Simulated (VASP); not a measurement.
Consider the following.

```
CELL_PARAMETERS angstrom
      0.00000     2.26717     2.26717
      2.26717     0.00000     2.26717
      2.26717     2.26717     0.00000
ATOMIC_POSITIONS crystal
  Hf 0.00000 0.00000 0.00000
  N  0.50551 0.49449 0.50551
```

These are PBE GGA, VASP's PBE PAW potentials (set 64) (plane waves; VASP) values and carry that method's errors. Settings: 600 eV cut-off, 14×14×14 Γ-centred mesh, first-order Methfessel-Paxton smearing of 0.10 eV, potentials Hf_pv N.

Task: Give the force on each atom (eV/Å).

Result: 
| atom | Fx | Fy | Fz |
|---|---|---|---|
| Hf1 | 0.000 | 0.292 | 0.000 |
| N2 | 0.000 | -0.292 | 0.000 |

Task: Give the stress tensor in GPa (positive for a compressed cell).

Result: 
```
-0.05   0.00   0.00
 0.00   0.15   0.00
 0.00   0.00  -0.05
```
The pressure is its mean diagonal, 0.02 GPa.

The compound is HfN in the rock salt structure. This cell was strained or had an atom moved on purpose. The electron count is odd and the run is not spin-polarised, which forces a metal.
